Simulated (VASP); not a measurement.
Computed with revPBE GGA, VASP's PBE PAW potentials (set 64) (plane waves; VASP).

VASP input:

### INCAR
```
ALGO = Normal
EDIFF = 1E-7
ENCUT = 520
GGA = RE
ISIF = 2
ISMEAR = 0
LASPH = .TRUE.
LCHARG = .FALSE.
LREAL = .FALSE.
LWAVE = .FALSE.
NELM = 100
PREC = Accurate
SIGMA = 0.05
SYSTEM = K2S
```

File POSCAR:
```
K2S
1
    0.0000000000     3.8332359620     3.8332359620
    3.8332359620     0.0000000000     3.8332359620
    3.8332359620     3.8332359620     0.0000000000
K S
2 1
Direct
  0.2500000000   0.2500000000   0.2500000000
  0.7500000000   0.7500000000   0.7500000000
  0.0000000000   0.0000000000   0.0000000000
```

KPOINTS:
```
Automatic mesh
0
Gamma
5 5 5
0 0 0
```

POTCAR, in this order: K_sv S (PBE.64 set). Program: vasp_std.

Task: Predict the energy per atom (σ→0).

Result: 
```json
{
 "energy per atom (σ→0)": "-2.964 eV/atom"
}
```

OSZICAR:
```
...
DAV:  10    -0.889085184839E+01   -0.97801E-02   -0.12921E-02   320   0.534E-01    0.164E-01
DAV:  11    -0.889254267136E+01   -0.16908E-02   -0.45226E-03   392   0.265E-01    0.489E-02
DAV:  12    -0.889331875019E+01   -0.77608E-03   -0.36917E-03   328   0.222E-01    0.908E-02
DAV:  13    -0.889329364660E+01    0.25104E-04   -0.41936E-04   488   0.664E-02    0.800E-03
DAV:  14    -0.889329865251E+01   -0.50059E-05   -0.53612E-06   408   0.128E-02    0.445E-03
DAV:  15    -0.889330435196E+01   -0.56995E-05   -0.13691E-05   352   0.168E-02    0.143E-03
DAV:  16    -0.889330434101E+01    0.10954E-07   -0.29508E-07   376   0.191E-03
   1 F= -.88933043E+01 E0= -.88933043E+01  d E =-.943194E-21
```

The compound is K2S in the antifluorite structure. This cell is one point of a volume scan, at 1.03 of the reference volume.
